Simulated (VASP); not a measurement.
# TiSn (Fm-3m) in VASP: single point with PBE

Aim: the single point of TiSn with PBE.

Program: VASP 6.6.1. These are calculated values, not measurements. Logs are shortened: lines on timing, memory, paths and dates and some standing lists are left out, and cuts for length are marked.

## Step 1: The cell of the first run

It takes space group Fm-3m (No. 225, cubic). Conventional cell: a = 5.601 Å, b = 5.601 Å, c = 5.601 Å, α = 90.00°, β = 90.00°, γ = 90.00°. Ti (site symmetry m-3m) has 6 Sn at 2.80 Å within 3.7 Å. Within 3.7 Å of Sn (site symmetry m-3m) lie 6 Ti at 2.80 Å.

## Step 2: Single point, PBE

The input, INCAR:

```
PREC = Accurate
ENCUT = 500
EDIFF = 1E-6
ISMEAR = 1
SIGMA = 0.05
LREAL = False
LASPH = True
NELM = 120
ALGO = Normal
ISIF = 2
LWAVE = False
LCHARG = True
GGA = PE
LELF = True
LVHAR = True
NBANDS = 20
GGA_COMPAT = False
```

The input, KPOINTS:

```
regular mesh
0
Gamma
  13 13 13
```

The input, POSCAR:

```
TiSn
1.0
    0.0000000000      2.8004079486      2.8004079486
    2.8004079486      0.0000000000      2.8004079486
    2.8004079486      2.8004079486      0.0000000000
Ti Sn
1 1
Direct
    0.0000000000      0.0000000000      0.0000000000
    0.5000000000      0.5000000000      0.5000000000
```

Potentials or basis: VASP PAW PBE potentials, release 64 (Ti_sv, Sn_d).

Started as:

```console
$ cat potpaw_PBE.64/Ti_sv/POTCAR potpaw_PBE.64/Sn_d/POTCAR > POTCAR
$ mpirun -np 1 vasp_std > vasp.out
```

OUTCAR:

```text
PREC = Accurate
   ENCUT = 500
   EDIFF = 1E-6
   ISMEAR = 1
   LREAL = False
   LASPH = True
   NELM = 120
   ISIF = 2
   GGA = PE

 ion  position               nearest neighbor table
   1  0.000  0.000  0.000-   2 2.80   2 2.80   2 2.80   2 2.80   2 2.80   2 2.80
   2  0.500  0.500  0.500-   1 2.80   1 2.80   1 2.80   1 2.80   1 2.80   1 2.80

  LATTYP: Found a face centered cubic cell.
 ALAT       =     5.6008158972

  Lattice vectors:

 A1 = (   0.0000000000,   2.8004079486,   2.8004079486)
 A2 = (   2.8004079486,   0.0000000000,   2.8004079486)
 A3 = (   2.8004079486,   2.8004079486,   0.0000000000)

Analysis of symmetry for initial positions (statically):
=====================================================================
 Subroutine PRICEL returns:
 Original cell was already a primitive cell.

 Routine SETGRP: Setting up the symmetry group for a
 face centered cubic supercell.

 Subroutine GETGRP returns: Found 48 space group operations
 (whereof 48 operations were pure point group operations)
 out of a pool of 48 trial point group operations.

The static configuration has the point symmetry O_h .

Analysis of symmetry for dynamics (positions and initial velocities):
=====================================================================
 Subroutine PRICEL returns:
 Original cell was already a primitive cell.

 Routine SETGRP: Setting up the symmetry group for a
 face centered cubic supercell.

 Subroutine GETGRP returns: Found 48 space group operations
 (whereof 48 operations were pure point group operations)
 out of a pool of 48 trial point group operations.

The dynamic configuration has the point symmetry O_h .

 Subroutine INISYM returns: Found 48 space group operations
 (whereof 48 operations are pure point group operations),
 and found     1 'primitive' translations

----------------------------------------------------------------------------------------

                                     Primitive cell

  volume of cell :      43.9232

  direct lattice vectors                    reciprocal lattice vectors
     0.000000000  2.800407949  2.800407949    -0.178545415  0.178545415  0.178545415
     2.800407949  0.000000000  2.800407949     0.178545415 -0.178545415  0.178545415
     2.800407949  2.800407949  0.000000000     0.178545415  0.178545415 -0.178545415

  length of vectors
     3.960374901  3.960374901  3.960374901     0.309249731  0.309249731  0.309249731

  position of ions in fractional coordinates (direct lattice)
     0.000000000  0.000000000  0.000000000
     0.500000000  0.500000000  0.500000000

  ion indices of the primitive-cell ions
   primitive index   ion index
                 1           1
                 2           2

----------------------------------------------------------------------------------------

 KPOINTS: regular mesh

Automatic generation of k-mesh.
 Grid dimensions read from file:
 generate k-points for:   13   13   13

 Generating k-lattice:

  Cartesian coordinates                     Fractional coordinates (reciprocal lattice)
    -0.013734263  0.013734263  0.013734263     0.076923077  0.000000000  0.000000000
     0.013734263 -0.013734263  0.013734263     0.000000000  0.076923077  0.000000000
     0.013734263  0.013734263 -0.013734263     0.000000000  0.000000000  0.076923077

  Length of vectors
     0.023788441  0.023788441  0.023788441

  Shift w.r.t. Gamma in fractional coordinates (k-lattice)
     0.000000000  0.000000000  0.000000000

 Subroutine IBZKPT returns following result:
 ===========================================

 Found     84 irreducible k-points:

 Following reciprocal coordinates:
            Coordinates               Weight
  0.000000  0.000000  0.000000      1.000000
  0.076923  0.000000  0.000000      8.000000
  0.153846  0.000000  0.000000      8.000000
  0.230769  0.000000  0.000000      8.000000
  0.307692  0.000000  0.000000      8.000000
  0.384615  0.000000  0.000000      8.000000
[... 16 lines left out ...]
  0.384615  0.153846  0.000000     24.000000
  0.461538  0.153846  0.000000     24.000000
 [... further k-points ...]
   k-points           NKPTS =     84   k-points in BZ     NKDIM =     84   number of bands    NBANDS=     20
   number of dos      NEDOS =    301   number of ions     NIONS =      2
   total plane-waves  NPLWV =  27000
   dimension x,y,z NGX =    30 NGY =   30 NGZ =   30
   dimension x,y,z NGXF=    60 NGYF=   60 NGZF=   60
   ions per type =               1   1
   NGX,Y,Z   is equivalent  to a cutoff of  12.59, 12.59, 12.59 a.u.
   NGXF,Y,Z  is equivalent  to a cutoff of  25.19, 25.19, 25.19 a.u.
 SYSTEM =  unknown system
   PREC   = accura    normal or accurate (medium, high low for compatibility)
   ISTART =      0    job   : 0-new  1-cont  2-samecut
   ICHARG =      2    charge: 1-file 2-atom 10-const
   ISPIN  =      1    spin polarized calculation?
   LNONCOLLINEAR =      F non collinear calculations
   LSORBIT =      F    spin-orbit coupling
   LASPH  =      T    aspherical Exc in radial PAW
   ENCUT  =  500.0 eV  36.75 Ry    6.06 a.u.   7.22  7.22  7.22*2*pi/ulx,y,z
   NELM   =    120;   NELMIN=  2; NELMDL= -5     # of ELM steps
   EDIFF  = 0.1E-05   stopping-criterion for ELM
   LREAL  =      F    real-space projection
   EDIFFG = 0.1E-04   stopping-criterion for IOM
   NSW    =      0    number of steps for IOM
   IBRION =     -1    ionic relax: 0-MD 1-quasi-New 2-CG
   NFREE  =      0    steps in history (QN), initial steepest desc. (CG)
   ISIF   =      2    stress and relaxation
   ISYM   =      2    0-nonsym 1-usesym 2-fastsym
   POTIM  = 0.5000    time-step for ionic-motion
   TEBEG  =    0.0;   TEEND  =   0.0 temperature during run
   PSTRESS=    0.0 pullay stress
   NELECT =      26.0000    total number of electrons
   NUPDOWN=      -1.0000    fix difference up-down
   EMIN   =  10.00;   EMAX   =-10.00  energy-range for DOS
   EFERMI =   0.00;   METHOD = LEGACY
   ISMEAR =     1;   SIGMA  =   0.05  broadening in eV -4-tet -1-fermi 0-gaus
   EFERMI_NEDOS =   21; number of points for ismear=-14 and -15
   IALGO  =     38    algorithm
   IMIX   =      4    mixing-type and parameters
     AMIX     =   0.40;   BMIX     =  1.00
     AMIX_MAG =   1.60;   BMIX_MAG =  1.00
  volume/ion in A,a.u.               =      21.96       148.20
  Fermi-wavevector in a.u.,A,eV,Ry     =   1.374574  2.597567 25.707561  1.889452
  Thomas-Fermi vector in A             =   2.499988
   LORBIT       =      0    0 simple, 1 ext, 2 COOP (PROOUT), +10 PAW based schemes
   GGA     = PE    functional components
   LHFCALC =     F    Hartree Fock is set to
   AEXX    =    0.0000 exact exchange contribution
   IVDW    =     0    specifies the selected vdW correction
   LEPSILON=     F    determine dielectric tensor
   LRPA    =     F    only Hartree local field effects (RPA)
 non-spin polarized calculation
 Methfessel and Paxton  Order N= 1 SIGMA  =   0.05
  energy-cutoff  :      500.00
  volume of cell :       43.92
 maximum number of plane-waves:      1139
 NGX is ok and might be reduce to    30
   NGX = 15   NGY = 15   NGZ = 15

 number of electron      26.0000014 magnetization

 Free energy of the ion-electron system (eV)
  ---------------------------------------------------
  ext. energy  EPLUGINS =         0.00000000
  ---------------------------------------------------
  free energy    TOTEN  =       -11.80625881 eV

  energy without entropy =      -11.80618261  energy(sigma->0) =      -11.80623341

 E-fermi :   8.2113     XC(G=0): -10.8247

 val. band max:        8.2100614975   @ k =   0.3077   0.2308   0.0000
 cond. band min:       8.2187267652   @ k =   0.0769   0.0769   0.0000
 fundamental gap:      0.0086652677
 Fermi energy:         8.2112520149

 k-point     1 :       0.0000    0.0000    0.0000
  band No.  band energies     occupation
      1     -49.1372      2.00000
      2     -25.3996      2.00000
      3     -25.3996      2.00000
      4     -25.3996      2.00000
      5     -12.6840      2.00000
      6     -12.6840      2.00000
[... 12 lines left out ...]
     19      16.0238      0.00000
     20      16.7119      0.00000

 k-point     2 :       0.0769    0.0000    0.0000
  band No.  band energies     occupation
      1     -49.1370      2.00000
      2     -25.4014      2.00000
      3     -25.4000      2.00000
      4     -25.4000      2.00000
      5     -12.6822      2.00000
      6     -12.6822      2.00000
[... 12 lines left out ...]
     19      15.9595      0.00000
     20      17.0515      0.00000

 k-point     3 :       0.1538    0.0000    0.0000
  band No.  band energies     occupation
      1     -49.1367      2.00000
      2     -25.4065      2.00000
      3     -25.4014      2.00000
      4     -25.4014      2.00000
      5     -12.6775      2.00000
      6     -12.6775      2.00000
[... 12 lines left out ...]
     19      15.6408      0.00000
     20      17.5055      0.00000

 k-point     4 :       0.2308    0.0000    0.0000
  band No.  band energies     occupation
      1     -49.1362      2.00000
      2     -25.4137      2.00000
      3     -25.4033      2.00000
      4     -25.4033      2.00000
      5     -12.6711      2.00000
      6     -12.6711      2.00000
[... 12 lines left out ...]
     19      15.0274      0.00000
     20      17.2321      0.00000

 k-point     5 :       0.3077    0.0000    0.0000
  band No.  band energies     occupation
      1     -49.1357      2.00000
      2     -25.4214      2.00000
      3     -25.4053      2.00000
      4     -25.4053      2.00000
      5     -12.6647      2.00000
      6     -12.6647      2.00000
[... 12 lines left out ...]
     19      14.3650      0.00000
     20      16.3980      0.00000

 k-point     6 :       0.3846    0.0000    0.0000
  band No.  band energies     occupation
      1     -49.1353      2.00000
      2     -25.4277      2.00000
      3     -25.4069      2.00000
      4     -25.4069      2.00000
      5     -12.6597      2.00000
      6     -12.6597      2.00000
[... 12 lines left out ...]
     19      13.9386      0.00000
     20      15.6694      0.00000

 k-point     7 :       0.4615    0.0000    0.0000
  band No.  band energies     occupation
      1     -49.1351      2.00000
      2     -25.4313      2.00000
      3     -25.4079      2.00000
      4     -25.4079      2.00000
      5     -12.6570      2.00000
      6     -12.6570      2.00000
[... 12 lines left out ...]
     19      14.3621      0.00000
     20      15.1125      0.00000
[... 277 lines left out ...]
 k-point    20 :       0.1538    0.1538    0.0000
  band No.  band energies     occupation
      1     -49.1366      2.00000
      2     -25.4080      2.00000
      3     -25.4021      2.00000
      4     -25.4021      2.00000
      5     -12.6795      2.00000
      6     -12.6739      2.00000
[... 12 lines left out ...]
     19      15.8229      0.00000
     20      16.5642      0.00000

 k-point    21 :       0.2308    0.1538    0.0000
  band No.  band energies     occupation
      1     -49.1362      2.00000
      2     -25.4125      2.00000
      3     -25.4036      2.00000
      4     -25.4035      2.00000
      5     -12.6762      2.00000
      6     -12.6704      2.00000
[... 12 lines left out ...]
     19      15.6274      0.00000
     20      15.8051      0.00000

 k-point    22 :       0.3077    0.1538    0.0000
  band No.  band energies     occupation
      1     -49.1358      2.00000
      2     -25.4181      2.00000
      3     -25.4059      2.00000
      4     -25.4053      2.00000
      5     -12.6710      2.00000
      6     -12.6669      2.00000
[... 12 lines left out ...]
     19      14.9761      0.00000
     20      15.9120      0.00000

 k-point    23 :       0.3846    0.1538    0.0000
  band No.  band energies     occupation
      1     -49.1354      2.00000
      2     -25.4234      2.00000
      3     -25.4082      2.00000
      4     -25.4070      2.00000
      5     -12.6650      2.00000
      6     -12.6643      2.00000
[... 12 lines left out ...]
     19      14.6173      0.00000
     20      16.2096      0.00000

 k-point    24 :       0.4615    0.1538    0.0000
  band No.  band energies     occupation
      1     -49.1351      2.00000
      2     -25.4274      2.00000
      3     -25.4101      2.00000
      4     -25.4083      2.00000
      5     -12.6632      2.00000
      6     -12.6596      2.00000
[... 12 lines left out ...]
     19      14.3335      0.00000
     20      16.5320      0.00000

 [... further k-points ...]

------------------------ aborting loop because EDIFF is reached ----------------------------------------

  FORCE on cell =-STRESS in cart. coord.  units (eV):
  Direction    XX          YY          ZZ          XY          YZ          ZX
  --------------------------------------------------------------------------------------
  -------------------------------------------------------------------------------------
  Total        0.0178697      0.0178697      0.0178697      0.0000000     -0.0000000      0.0000000
  in kB        0.6518280      0.6518280      0.6518280      0.0000000     -0.0000000      0.0000000
  external PRESSURE =       0.6518280 kB  Pullay stress =       0.0000000 kB

 VOLUME and BASIS-vectors are now :
 -----------------------------------------------------------------------------
  energy-cutoff  :      500.00
  volume of cell :       43.92
      direct lattice vectors                 reciprocal lattice vectors
     0.000000000  2.800407949  2.800407949    -0.178545415  0.178545415  0.178545415
     2.800407949  0.000000000  2.800407949     0.178545415 -0.178545415  0.178545415
     2.800407949  2.800407949  0.000000000     0.178545415  0.178545415 -0.178545415

 POSITION                                       TOTAL-FORCE (eV/Angst)
 -----------------------------------------------------------------------------------
      0.00000      0.00000      0.00000        -0.000000     -0.000000     -0.000000
      2.80041      2.80041      2.80041         0.000000      0.000000      0.000000
 -----------------------------------------------------------------------------------
    total drift:                                0.000000      0.000000      0.000000

  FREE ENERGIE OF THE ION-ELECTRON SYSTEM (eV)
  ---------------------------------------------------
  free  energy   TOTEN  =       -11.8062588074 eV

  energy  without entropy=      -11.8061826129  energy(sigma->0) =      -11.80623341
```

Wall time 60 s (1 thread of Intel Xeon (Emerald Rapids), shared host); peak memory 0.22 GiB.

Results:

| Item | Value |
| --- | --- |
| Free energy | -11.8063 eV |
| Pressure | 0.1 GPa |
| Band gap on the k mesh | zero (bands 13 and 14 overlap by 0.30 eV) |

Caveat: spin-orbit coupling is left out, which moves the levels of the heavy elements.
